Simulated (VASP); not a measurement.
Highest phonon frequency on the path of SiC (zinc blende) against the volume, from finite displacements in a 3×3×3 supercell. Level of theory: LDA (Ceperley-Alder, Perdew-Zunger), VASP's LDA PAW potentials (set 64) (plane waves; VASP 6.6.1). The long-range dipole term is left out, so there is no LO-TO splitting near Γ. The supercell is small, so branches between its commensurate points are interpolated roughly. Fit ln ω as a straight line in ln V.

| V (Å³/atom) | ln(ω/cm⁻¹) |
|---|---|
| 9.956 | 6.8131 |
| 10.159 | 6.7912 |
| 10.362 | 6.7696 |
| 10.565 | 6.7483 |

Q: Fit the rows as the text says and predict the value at 10.768.

A: The slope is -1.09, a Grüneisen parameter of 1.09 for this mode. The line misses the rows by up to 0.0001 and gives 6.7276 at 10.768. The run gave 6.7273, -0.0003 from the line.

Runs of the series that failed, ran out of time, didn't relax or are held back are left out.

The compound is SiC in the zinc blende structure.
